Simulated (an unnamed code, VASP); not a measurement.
# Ru in two plane-wave programs

Aim: how closely do two programs agree when they are given the same cell, functional and k mesh?

Calculated with the unnamed code; plane waves, with VASP 6.6.1 beside it; single point at PBEsol.

In doubt: too few empty bands were carried, so the values of those runs are not to be relied on.

## Step 1: The structure

The structure is hexagonal, space group P6_3/mmc (No. 194). Conventional cell: a = 2.687 Å, b = 2.687 Å, c = 4.234 Å, α = 90.00°, β = 90.00°, γ = 120.00°. Nearest to Ru lie 12 Ru at 2.62 to 2.69 Å.

## Step 2: VASP: single point, PBEsol

A single point gives forces, pressure and levels at one fixed geometry, so differences don't come from the geometry; what else differs is listed under the comparison.

Lines of VASP's logs that name or quote its potential files are left out.

INCAR reads:

```
SYSTEM = Ru
PREC = Normal
ENCUT = 400
EDIFF = 1E-05
NELM = 120
ISMEAR = 1
SIGMA = 0.2
LREAL = Auto
ALGO = Fast
GGA = PS
NBANDS = 176
LASPH = .TRUE.
LORBIT = 11
LWAVE = .FALSE.
LCHARG = .FALSE.
KPAR = 4
NCORE = 2
```

POSCAR reads:

```
Ru
1.0
    8.0596302639      0.0000000000      0.0000000000
   -4.0298151321      6.9798445536      0.0000000000
    0.0000000000      0.0000000000      8.4676228214
Ru
36
Direct
    0.0000000000      0.0000000000      0.0000000000
    0.0000000000      0.0000000000      0.5000000000
    0.0000000000      0.3333333333      0.0000000000
    0.0000000000      0.3333333333      0.5000000000
    0.0000000000      0.6666666667      0.0000000000
    0.0000000000      0.6666666667      0.5000000000
    0.3333333333      0.0000000000      0.0000000000
    0.3333333333      0.0000000000      0.5000000000
    0.3333333333      0.3333333333      0.0000000000
    0.3333333333      0.3333333333      0.5000000000
    0.3333333333      0.6666666667      0.0000000000
    0.3333333333      0.6666666667      0.5000000000
    0.6666666667      0.0000000000      0.0000000000
    0.6666666667      0.0000000000      0.5000000000
    0.6666666667      0.3333333333      0.0000000000
    0.6666666667      0.3333333333      0.5000000000
    0.6666666667      0.6666666667      0.0000000000
    0.6666666667      0.6666666667      0.5000000000
    0.1111111111      0.2222222222      0.2500000000
    0.1111111111      0.2222222222      0.7500000000
    0.1111111111      0.5555555556      0.2500000000
    0.1111111111      0.5555555556      0.7500000000
    0.1111111111      0.8888888889      0.2500000000
    0.1111111111      0.8888888889      0.7500000000
    0.4444444444      0.2222222222      0.2500000000
    0.4444444444      0.2222222222      0.7500000000
    0.4444444444      0.5555555556      0.2500000000
    0.4444444444      0.5555555556      0.7500000000
    0.4444444444      0.8888888889      0.2500000000
    0.4444444444      0.8888888889      0.7500000000
    0.7777777778      0.2222222222      0.2500000000
    0.7777777778      0.2222222222      0.7500000000
    0.7777777778      0.5555555556      0.2500000000
    0.7777777778      0.5555555556      0.7500000000
    0.7777777778      0.8888888889      0.2500000000
    0.7777777778      0.8888888889      0.7500000000
```

KPOINTS reads:

```
Automatic mesh
0
Gamma
5 5 4
0 0 0
```

PAW data sets: Ru (PBE family, release 64).

The run is started by

```bash
> mpirun -np 8 vasp_std
```

Numbers of over 12 decimals in the logs are rounded to 6 here.

Log:

```text
[banner, memory and clock lines left out]
running    8 mpi-ranks, on    1 nodes
[...]
|                                                                             |
|               ----> ADVICE to this user running VASP <----                  |
|                                                                             |
|     You enforced a specific xc type in the INCAR file but a different       |
|     [... a line on the potential file left out ...]
|     I HOPE YOU KNOW WHAT YOU ARE DOING!                                     |
|                                                                             |

 LDA part: xc-table for (Slater+PW92), standard interpolation
 POSCAR, INCAR and KPOINTS ok, starting setup
[...]
entering main loop
       N       E                     dE             d eps       ncg     rms          rms(c)
DAV:   1     0.162082709077E+04    0.16208E+04   -0.11292E+05  5376   0.127E+03
DAV:   2    -0.245925291273E+03   -0.18668E+04   -0.17591E+04  5408   0.316E+02
DAV:   3    -0.387735798591E+03   -0.14181E+03   -0.13370E+03  7624   0.740E+01
DAV:   4    -0.395479037925E+03   -0.77432E+01   -0.75175E+01  6800   0.168E+01
[...]
RMM:  14    -0.367331553350E+03   -0.40224E-04   -0.63651E-04  7199   0.336E-02    0.577E-03
RMM:  15    -0.367331568702E+03   -0.15352E-04   -0.88440E-05  5271   0.134E-02    0.129E-02
RMM:  16    -0.367331564689E+03    0.40131E-05   -0.32873E-05  4199   0.134E-02
   1 F= -.36733156E+03 E0= -.36733497E+03  d E =0.102111E-01
```

Hardware: 8 MPI ranks of AMD EPYC 9R45 (Zen 5), shared host.

OUTCAR, selected parts (step 2):

```text
  Total       -1.4489869     -1.4489869      1.4053676      0.0000000      0.0000000      0.0000000
  in kB       -4.8736313     -4.8736313      4.7269189      0.0000000      0.0000000      0.0000000
  external PRESSURE =      -1.6734479 kB  Pullay stress =       0.0000000 kB

 POSITION                                       TOTAL-FORCE (eV/Angst)
 -----------------------------------------------------------------------------------
      0.00000      0.00000      0.00000         0.000000      0.000000     -0.000000
      0.00000      0.00000      4.23381         0.000000      0.000000     -0.000000
     -1.34327      2.32661      0.00000         0.000000      0.000000     -0.000000
     -1.34327      2.32661      4.23381         0.000000     -0.000000      0.000000
     -2.68654      4.65323      0.00000         0.000000      0.000000     -0.000000
     -2.68654      4.65323      4.23381         0.000000      0.000000     -0.000000
      2.68654      0.00000      0.00000         0.000000      0.000000     -0.000000
      2.68654      0.00000      4.23381         0.000000     -0.000000     -0.000000
      1.34327      2.32661      0.00000         0.000000      0.000000      0.000000
      1.34327      2.32661      4.23381         0.000000      0.000000     -0.000000
     -0.00000      4.65323      0.00000         0.000000      0.000000     -0.000000
     -0.00000      4.65323      4.23381         0.000000      0.000000      0.000000
      5.37309      0.00000      0.00000         0.000000     -0.000000      0.000000
      5.37309      0.00000      4.23381         0.000000     -0.000000     -0.000000
[...]
-----------------------------------------------------------------------------------
    total drift:                                0.000000     -0.000000     -0.000000

  FREE ENERGIE OF THE ION-ELECTRON SYSTEM (eV)
  ---------------------------------------------------
  free  energy   TOTEN  =      -367.3315646890 eV

  energy  without entropy=     -367.3417758048  energy(sigma->0) =     -367.33496839

[... 2 further parts left out ...]
[key lines of the parts left out:]
E-fermi :  12.8884
```

The run ends at a pressure of -0.17 GPa.

## Step 3: unnamed code: single point, PBEsol

The unnamed code runs on its default PAW (the set named soft_2) files.

The same cell, functional, mesh and smearing now go to the unnamed code, which takes its cutoff from its data sets.

input.yaml reads:

```yaml
crystal:
  lattice:
    - [8.0596302639, 0.0, 0.0]
    - [-4.0298151321, 6.9798445536, 0.0]
    - [0.0, 0.0, 8.4676228214]
  atoms:
    - { symbol: Ru, position: [0.0, 0.0, 0.0] }
    - { symbol: Ru, position: [0.0, 0.0, 0.5] }
    - { symbol: Ru, position: [0.0, 0.3333333333, 0.0] }
    - { symbol: Ru, position: [0.0, 0.3333333333, 0.5] }
    - { symbol: Ru, position: [0.0, 0.6666666667, 0.0] }
    - { symbol: Ru, position: [0.0, 0.6666666667, 0.5] }
    - { symbol: Ru, position: [0.3333333333, 0.0, 0.0] }
    - { symbol: Ru, position: [0.3333333333, 0.0, 0.5] }
    - { symbol: Ru, position: [0.3333333333, 0.3333333333, 0.0] }
    - { symbol: Ru, position: [0.3333333333, 0.3333333333, 0.5] }
    - { symbol: Ru, position: [0.3333333333, 0.6666666667, 0.0] }
    - { symbol: Ru, position: [0.3333333333, 0.6666666667, 0.5] }
    - { symbol: Ru, position: [0.6666666667, 0.0, 0.0] }
    - { symbol: Ru, position: [0.6666666667, 0.0, 0.5] }
    - { symbol: Ru, position: [0.6666666667, 0.3333333333, 0.0] }
    - { symbol: Ru, position: [0.6666666667, 0.3333333333, 0.5] }
    - { symbol: Ru, position: [0.6666666667, 0.6666666667, 0.0] }
    - { symbol: Ru, position: [0.6666666667, 0.6666666667, 0.5] }
    - { symbol: Ru, position: [0.1111111111, 0.2222222222, 0.25] }
    - { symbol: Ru, position: [0.1111111111, 0.2222222222, 0.75] }
    - { symbol: Ru, position: [0.1111111111, 0.5555555556, 0.25] }
    - { symbol: Ru, position: [0.1111111111, 0.5555555556, 0.75] }
    - { symbol: Ru, position: [0.1111111111, 0.8888888889, 0.25] }
    - { symbol: Ru, position: [0.1111111111, 0.8888888889, 0.75] }
    - { symbol: Ru, position: [0.4444444444, 0.2222222222, 0.25] }
    - { symbol: Ru, position: [0.4444444444, 0.2222222222, 0.75] }
    - { symbol: Ru, position: [0.4444444444, 0.5555555556, 0.25] }
    - { symbol: Ru, position: [0.4444444444, 0.5555555556, 0.75] }
    - { symbol: Ru, position: [0.4444444444, 0.8888888889, 0.25] }
    - { symbol: Ru, position: [0.4444444444, 0.8888888889, 0.75] }
    - { symbol: Ru, position: [0.7777777778, 0.2222222222, 0.25] }
    - { symbol: Ru, position: [0.7777777778, 0.2222222222, 0.75] }
    - { symbol: Ru, position: [0.7777777778, 0.5555555556, 0.25] }
    - { symbol: Ru, position: [0.7777777778, 0.5555555556, 0.75] }
    - { symbol: Ru, position: [0.7777777778, 0.8888888889, 0.25] }
    - { symbol: Ru, position: [0.7777777778, 0.8888888889, 0.75] }
hamiltonian:
  xc: pbesol
  pseudopotentials: { kind: paw }
kpoints:
  mp_grid: { grid: [5, 5, 4] }
scf:
  occupations: { method: methfessel_paxton, width: 0.2 }
  n_extra_bands: 13
output:
  forces: true
  stress: true
  eigenvalues: true
```

The run is started by

```bash
> dft run input.yaml --threads 8 --pin off --max-ram 18432MiB --backend cpu --events-out ev --progress --plain --runs-dir out
```

Log:

```text
scf.n_extra_bands = 13 over 288 filled bands (N_el = 576.0): the run solves 301 bands
Engine: dft, aarch64-unknown-linux-gnu
Pseudopotentials: kind: paw
Pseudopotential: Ru, paw, valence charge 16, recommended cutoff 420 eV (normal), Ru.paw
Functional definition: PBEsol
  exchange = pbesol_x
  correlation = pbesol_c
Crystal: 36 atoms, lattice volume = 476.346 Å³
Basis set: ecut = 420 eV, 9407 PW (Γ), exchange–correlation on 108×108×120 points (8 copies of the dense FFT grid, shifted against one another)
Bands: 301, of which v1, the nominal top of the filled ones, is band 288 counted from 1 (287 counted from 0)
Symmetry: 432 space group operations
Space group: P63/mmc (ITA 194), of the structure as read, at distance tolerance 7.8e-5 Å
k-points: 15 of 100
Non-local potential: Ru, projectors of the file, l = 0: 3, l = 1: 2, l = 2: 2, l = 3: 1
PAW form: soft (Blöchl's): semilocal exchange-correlation on the pseudo side does not see the compensation charge
PAW frozen core: Ru, regenerated for the run's functional, and the local potential with it (the file was generated under x = pbe(κ = 0.804, μ = 0.219515), c = pbe(β = 0.066725))
PAW one-centre angular grid: Ru, 590 points (default); XC on 64 Gauss nodes
Initial density: superposition of atomic densities (neutral atoms: chi_scale 0, normalization atom), corrected by the library's trained network
Initial wavefunctions: pseudopotential atomic-orbital guess
Functional: x = pbesol(κ = 0.804, μ = 0.123457), c = pbesol(β = 0.046)
SCF iter   1: F=—  HF=-209394.280414 eV  |F-HF|=—  |Δ(HF+E_count)|=         —  Δρ=1.10e-2  dr2=3.49e-1  ethr=1.77e-3  ⟨swp⟩=5.0  Hψ=14651  notcnv=0
preconditioner: auto → Kerker (q_TF=auto, 2.816 Å⁻¹)  [metal: Δε(μ)=0.045 eV  Ē_g=3.879 eV  σ=0.200 eV  W_gap=0.19  n_scr=198 (ndim 8)  ℏωp=28.9 eV  f_vac=0.000  D(μ)=26.07/eV (n_scr^D=242)]
SCF iter   2: F=—  HF=-209394.217360 eV  |F-HF|=—  |Δ(HF+E_count)|=   6.31e-2  S|Δr|=    0.00e0  Δρ=5.12e-3  dr2=6.01e-2  ethr=6.05e-5  ⟨swp⟩=2.9  Hψ=10462  notcnv=0
SCF iter   3: F=—  HF=-209394.210936 eV  |F-HF|=—  |Δ(HF+E_count)|=   6.42e-3  S|Δr|=    0.00e0  Δρ=1.04e-3  dr2=1.43e-3  ethr=1.04e-5  ⟨swp⟩=2.0  Hψ=7219  notcnv=0
SCF iter   4: F=—  HF=-209394.211667 eV  |F-HF|=—  |Δ(HF+E_count)|=   7.30e-4  S|Δr|=    0.00e0  Δρ=8.36e-5  dr2=2.01e-5  ethr=2.49e-7  ⟨swp⟩=2.9  Hψ=8783  notcnv=0
SCF iter   5: F=—  HF=-209394.212757 eV  |F-HF|=—  |Δ(HF+E_count)|=   1.09e-3  S|Δr|=    0.00e0  Δρ=2.45e-5  dr2=2.48e-6  ethr=3.49e-9  ⟨swp⟩=2.2  Hψ=7229  notcnv=0
SCF iter   6: F=—  HF=-209394.212756 eV  |F-HF|=—  |Δ(HF+E_count)|=   6.32e-7  S|Δr|=    0.00e0  Δρ=5.91e-6  dr2=1.32e-7  ethr=4.31e-10  ⟨swp⟩=2.8  Hψ=9435  notcnv=0
SCF iter   7: F=-209394.212756 eV  HF=-209394.212756 eV  |F-HF|=6.98e-10  |Δ(HF+E_count)|=   2.42e-8  S|Δr|=    0.00e0  Δρ=7.74e-7  dr2=2.01e-9  ethr=1.74e-11  ⟨swp⟩=3.0  Hψ=13210  notcnv=0
WARN: the highest band holds -1.501e-2 of 2 at k-index 2, k = (0.0000, 0.0000, -0.5000), in size over the threshold 1e-3 (by scf.eigensolver.empty_state_threshold) — raise scf.n_extra_bands (try 346 bands in all)
SCF 1 converged in 7 iterations: F = -209394.212756 eV  dr2 = 2.01e-9
  greatest PAW one-centre occupation: 0.998 electrons in one spin orbital (limit 2), on the Ru atom at site 35 (counted from 0), in its partial waves of l = 0
SCF converged after 7 iterations
Stability not checked: this state was not tested for a lower state beside it, because cold or Methfessel-Paxton smearing, or corrected tetrahedra, fill the levels in a way that the test cannot read (fill_not_monotonic; see scf.lower_state_search)
Free energy (F): -209394.212756 eV
Harris-Foulkes:  -209394.212756 eV  (|F-HF|=6.98e-10)
Internal energy: -209394.221770 eV  (E = F + TS)
E sigma→0 (E₀):  -209394.215010 eV
Entropy (-TS):   0.009014 eV (0.250 meV/atom)
Fermi energy:    24.125795 eV
--- Per-component energies (eV) ---
  E_band       = -1594.958982
  E_kinetic    = 18542.488764
  E_local      = -44331.520297  (includes V_loc(G=0)·N_el)
  E_nonlocal   = 12408.931498
  E_hartree    = 14202.793544
  E_xc         = -6838.269181
  E_vxc        = -8615.455615  (∫ρ·V_xc dr)
  E_paw        = -122378.899317  (= ΣΔE_a)
  E_vpaw       = -8004.979068  (= ΣTr[D̂ρ^β])
  E_aug_tail   = -0.007905  (compensation charges beyond the density's cutoff)
  E_ewald      = -81008.857531
  E_core_change = 9.118655  (= ΣΔE_core)
  E_smearing   = 0.009014  (= −TS)
  E_closure    = 0.000000  (closes the sum)
  Σ components = -209394.212756   (vs F -209394.212756, Δ=0.00e0)
--- Forces (eV/Å), atoms counted from 1 ---
  atom   1  Ru     0.00000000     0.00000000     0.00000000
  atom   2  Ru     0.00000000     0.00000000     0.00000000
  atom   3  Ru     0.00000000     0.00000000    -0.00000000
  atom   4  Ru     0.00000000     0.00000000    -0.00000000
  atom   5  Ru    -0.00000000     0.00000000     0.00000000
  atom   6  Ru    -0.00000000     0.00000000     0.00000000
  atom   7  Ru     0.00000000    -0.00000000     0.00000000
  atom   8  Ru     0.00000000     0.00000000     0.00000000
  atom   9  Ru    -0.00000000     0.00000000    -0.00000000
  atom  10  Ru    -0.00000000     0.00000000    -0.00000000
  atom  11  Ru    -0.00000000     0.00000000     0.00000000
  atom  12  Ru     0.00000000     0.00000000    -0.00000000
  atom  13  Ru     0.00000000     0.00000000     0.00000000
  atom  14  Ru     0.00000000     0.00000000    -0.00000000
  atom  15  Ru     0.00000000     0.00000000     0.00000000
  atom  16  Ru     0.00000000     0.00000000    -0.00000000
  atom  17  Ru     0.00000000     0.00000000    -0.00000000
  atom  18  Ru     0.00000000     0.00000000    -0.00000000
  atom  19  Ru    -0.00000000    -0.00000000     0.00000000
  atom  20  Ru     0.00000000    -0.00000000     0.00000000
  atom  21  Ru    -0.00000000    -0.00000000    -0.00000000
  atom  22  Ru    -0.00000000    -0.00000000    -0.00000000
  atom  23  Ru    -0.00000000    -0.00000000     0.00000000
  atom  24  Ru    -0.00000000    -0.00000000    -0.00000000
[...]
atom  29  Ru     0.00000000    -0.00000000    -0.00000000
  atom  30  Ru     0.00000000    -0.00000000     0.00000000
  atom  31  Ru    -0.00000000    -0.00000000    -0.00000000
  atom  32  Ru    -0.00000000    -0.00000000    -0.00000000
  atom  33  Ru     0.00000000    -0.00000000    -0.00000000
  atom  34  Ru     0.00000000    -0.00000000    -0.00000000
  atom  35  Ru    -0.00000000    -0.00000000     0.00000000
  atom  36  Ru    -0.00000000    -0.00000000    -0.00000000
  max |Σ_I F_I| component: 2.53e-17 eV/Å
--- Stress (GPa, compression-positive) ---
        1.819508      -0.000000      -0.000000
        0.000000       1.819508      -0.000000
       -0.000000       0.000000       3.265320
  P = ⅓ Tr σ = 2.3014 GPa (23.014 kbar)
--- Band table (eV; the first three rows and the last of 15) ---
  k-point 0: bands = [... 284 lower, 24.3077, 24.3077, 24.3077, 24.7113, 24.7113, 24.7113, 24.7113, 24.7683, ... 9 higher]
  k-point 1: bands = [... 284 lower, 24.3568, 24.3568, 24.3568, 24.3568, 24.3568, 24.6187, 24.6187, 24.6187, ... 9 higher]
  k-point 2: bands = [... 284 lower, 24.1648, 24.1648, 24.1648, 24.1648, 24.3287, 24.3287, 24.3287, 24.3287, ... 9 higher]
  k-point 14: bands = [... 284 lower, 23.8882, 23.8882, 23.9665, 23.9665, 24.0683, 24.0683, 24.0683, 24.0683, ... 9 higher]
```

Run time: 52 s. Hardware: 8 threads of Arm Neoverse N1, shared host; peak memory 5.9 GiB.

The run ends at a pressure of 2.30 GPa.

## Step 4: Differences

Known differences besides the PAW data sets themselves: the data sets hold 576 valence electrons in the unnamed code (default PAW (the set named soft_2) files) and 288 in VASP; the cutoff is 420 eV in the unnamed code and 400 eV in VASP (PREC = Normal, projectors in real space); the unnamed code makes its cores anew for this functional, VASP keeps those of its PBE data sets. Total energies have different zeros and are not compared.

Both answers:

```
      quantity  unnamed  VASP  difference
pressure (GPa)    2.30  -0.17       +2.47
```

## Step 5: Further runs

The difference is large enough to ask for its cause, so further runs change the set-up of one program at a time, as the table lists.

```
                                                           run  difference in pressure (GPa)
                                                      as above                           2.5
cores kept as stored, as VASP does, whose cores stay as stored                           2.5
                      unnamed's larger PAW set (cutoff 840 eV)                           2.5
                   norm-conserving potentials (cutoff 1143 eV)                           3.1
```

Wall times of the further runs, in the table's order: the unnamed code 59 s, the unnamed code 2.5 min and the unnamed code 3.9 min, on 8 threads of Arm Neoverse N1, shared host.

## Step 6: What came out

```yaml
difference_in_pressure_single_point_pbesol: 2.5 GPa
```

The difference in pressure is 2.5 GPa (single point, PBEsol), beyond the 1 GPa picked in this series as the mark of a large difference. For single point, PBEsol: no further run halves the difference in pressure; only the unnamed code's side was varied, and the unnamed code's runs with other potentials lie closer to each other than to VASP, which for this quantity points to VASP's side; this was not tested here. Differences of this kind measure data sets and numerical settings, not the functional's error against experiment.

[Lines on the potential files, build, host, timing and source positions are cut from VASP's logs without a mark.]

[Logs are printed without paths, hosts, clocks, repeated set-up lines and the standing remarks that a program may print on its own settings, such as how far it seeks lower states.]

[Hosts, paths, dates, database ids (printed as entryN), source tags and the programs' standing remarks are cut or masked in the printed files.]
